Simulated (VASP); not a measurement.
BaTe (relaxed from the CsCl type structure, space group Pm-3m): computed properties

Method: PBE GGA, VASP's PBE PAW potentials (set 64) (plane waves; VASP).

* **space group**: Pm-3m (221)
* **cell**: a = 4.2644 Å, b = 4.2644 Å, c = 4.2644 Å, α = 90.00°, β = 90.00°, γ = 90.00°
* **volume per atom**: 38.77 Å^3/atom
* **band gap (over mesh and band path)**: 0.79 eV
* **smallest direct gap (over mesh and band path)**: 0.99 eV
* **band-edge character**: indirect, M to Γ
* **density**: 5.67 g/cm³

```cif
data_BaTe
_chemical_formula_sum 'Ba1 Te1'
_space_group_name_H-M_alt 'P 1'
_space_group_IT_number 1
_cell_length_a 4.26438
_cell_length_b 4.26438
_cell_length_c 4.26438
_cell_angle_alpha 90.000
_cell_angle_beta 90.000
_cell_angle_gamma 90.000
loop_
_space_group_symop_operation_xyz
  'x, y, z'
loop_
_atom_site_label
_atom_site_type_symbol
_atom_site_fract_x
_atom_site_fract_y
_atom_site_fract_z
_atom_site_occupancy
Ba1 Ba 0.00000 0.00000 0.00000 1
Te1 Te 0.50000 0.50000 0.50000 1
```

Unless said otherwise, spin-orbit coupling is left out, though it shifts the bands of the heavy elements here.

The structure was generated: BaTe was put into the CsCl type type (Pm-3m), which need not be its known phase. It was relaxed first, which changed the volume by -20 %. Symmetry was kept, so distortions that lower it aren't found.
